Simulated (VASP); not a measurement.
Data:

```xyz
4
Lattice="3.6264 0.0000 0.0000 0.0000 3.6264 0.0000 0.0000 0.0000 3.6264" Properties=species:S:1:pos:R:3 pbc="T T T"
Cu     0.0000     1.8132     1.8132
Cu     1.8132     0.0000     1.8132
Cu     1.8132     1.8132     0.0000
Au     0.0000     0.0000     0.0000
```

All values below come from PBE GGA, VASP's PBE PAW potentials (set 64) (plane waves; VASP 6.6.1). Run with 480 eV cut-off, 8×8×8 Γ-centred mesh, first-order Methfessel-Paxton smearing of 0.10 eV, potentials Cu Au.

Give the stress tensor in GPa (positive for a compressed cell).

```
24.72   0.00   0.00
 0.00  24.72   0.00
 0.00   0.00  24.72
```
The pressure is its mean diagonal, 24.72 GPa.

The compound is Cu3Au in the L1_2 structure. This cell was strained or had an atom moved on purpose.
